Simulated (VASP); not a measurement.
Method: PBE GGA, VASP's PBE PAW potentials (set 64) (plane waves; VASP 6.6.1).

The input files of a VASP run:

### KPOINTS
```
Regular mesh
0
gamma
 7 7 7
```

INCAR:
```
NSW=40   # most ionic steps
SIGMA=0.05   # width (eV)
LCHARG=.False.
NELM=100   # most electronic steps
LASPH=.True.   # aspherical one-centre terms
EDIFF=1E-6   # SCF stop (eV)
LMAXMIX=4   # l cut-off of mixed one-centre charges
LWAVE=.False.
SYSTEM=InSb
ENCUT=500
IBRION=2
PREC=Accurate
LREAL=.False.
EDIFFG=-0.02
ISIF=3
ISMEAR=0   # Gaussian
PSTRESS=100   # kbar
GGA=PE   # PBE
ALGO=Normal   # blocked Davidson
```

**POSCAR**
```
InSb
1
   -0.0000000000     3.1278804756     3.1278804756
    3.1278804756     0.0000000000     3.1278804756
    3.1278804756     3.1278804756     0.0000000000
In Sb
1 1
Direct
  0.0000000000   0.0000000000   0.0000000000
  0.2500000000   0.2500000000   0.2500000000
```

POTCAR, in this order: In_d Sb (PBE.64 set). Program: vasp_std.

Output of the run:

**OUTCAR**
```
 ion  position               nearest neighbor table
   1  0.000  0.000  0.000-   2 2.71   2 2.71   2 2.71   2 2.71
   2  0.250  0.250  0.250-   1 2.71   1 2.71   1 2.71   1 2.71
  LATTYP: Found a face centered cubic cell.
 ALAT       =     6.2557609512
 Subroutine PRICEL returns:
 Original cell was already a primitive cell.
 Subroutine GETGRP returns: Found 24 space group operations
The static configuration has the point symmetry T_d .
The dynamic configuration has the point symmetry T_d .
 Subroutine INISYM returns: Found 24 space group operations
 Subroutine IBZKPT returns following result:
 Found     20 irreducible k-points:

 Following reciprocal coordinates:
            Coordinates               Weight
  0.000000  0.000000  0.000000      1.000000
  0.142857  0.000000  0.000000      8.000000
  0.285714  0.000000  0.000000      8.000000
  0.428571  0.000000  0.000000      8.000000
  0.142857  0.142857  0.000000      6.000000
  0.285714  0.142857  0.000000     24.000000
  0.428571  0.142857  0.000000     24.000000
 -0.428571  0.142857  0.000000     24.000000
 -0.285714  0.142857  0.000000     24.000000
...
```

File OSZICAR:
```
       N       E                     dE             d eps       ncg     rms          rms(c)
DAV:   1     0.114220138354E+03    0.11422E+03   -0.79990E+03   520   0.140E+03
DAV:   2     0.797957812651E+00   -0.11342E+03   -0.11036E+03   535   0.321E+02
DAV:   3    -0.656391510080E+01   -0.73619E+01   -0.72501E+01   660   0.879E+01
DAV:   4    -0.675990131363E+01   -0.19599E+00   -0.19591E+00   635   0.165E+01
DAV:   5    -0.677086680809E+01   -0.10965E-01   -0.10965E-01   759   0.316E+00    0.497E+00
DAV:   6    -0.665354489261E+01    0.11732E+00   -0.18902E-01   736   0.825E+00    0.289E+00
DAV:   7    -0.663207801853E+01    0.21467E-01   -0.97005E-02   700   0.366E+00    0.717E-01
DAV:   8    -0.663281772354E+01   -0.73971E-03   -0.96808E-03   682   0.145E+00    0.362E-01
DAV:   9    -0.663335343807E+01   -0.53571E-03   -0.87744E-04   606   0.285E-01    0.115E-01
DAV:  10    -0.663346187955E+01   -0.10844E-03   -0.86151E-05   635   0.907E-02    0.430E-02
DAV:  11    -0.663349998327E+01   -0.38104E-04   -0.60872E-05   560   0.759E-02    0.182E-02
DAV:  12    -0.663350108834E+01   -0.11051E-05   -0.11085E-06   478   0.159E-02    0.612E-03
DAV:  13    -0.663350075685E+01    0.33149E-06   -0.16571E-06   534   0.818E-03
   1 F= -.28134436E+01 E0= -.28134436E+01  d E =-.281344E+01
```

OUTCAR:
```
------------------------ aborting loop because EDIFF is reached ----------------------------------------
  FORCE on cell =-STRESS in cart. coord.  units (eV):
  Direction    XX          YY          ZZ          XY          YZ          ZX
  --------------------------------------------------------------------------------------
  Total        3.7837926      3.7837926      3.7837926      0.0000000      0.0000000      0.0000000
  in kB       99.0506813     99.0506813     99.0506813      0.0000000      0.0000000      0.0000000
  external PRESSURE =      -0.9493187 kB  Pullay stress =     100.0000000 kB
  volume of cell :       61.20
      direct lattice vectors                 reciprocal lattice vectors
     0.000000000  3.127880476  3.127880476    -0.159852655  0.159852655  0.159852655
     3.127880476  0.000000000  3.127880476     0.159852655 -0.159852655  0.159852655
     3.127880476  3.127880476  0.000000000     0.159852655  0.159852655 -0.159852655
  FREE ENERGIE OF THE ION-ELECTRON SYSTEM (eV)
  ---------------------------------------------------
  free  energy   TOTEN  =        -6.6335007568 eV

  energy  without entropy=       -6.6335007568  energy(sigma->0) =       -6.63350076
  enthalpy is  TOTEN    =        -2.8134436015 eV   P V=        3.8200571554

 reached required accuracy - stopping structural energy minimisation
```
(Selected blocks of OUTCAR.)

The compound is InSb in the zinc blende structure. It was relaxed first under an external pressure of 10 GPa. Real InSb has left zinc blende for denser, metallic phases at this pressure; the relaxation keeps the symmetry of its start and so stays in the unstable phase.
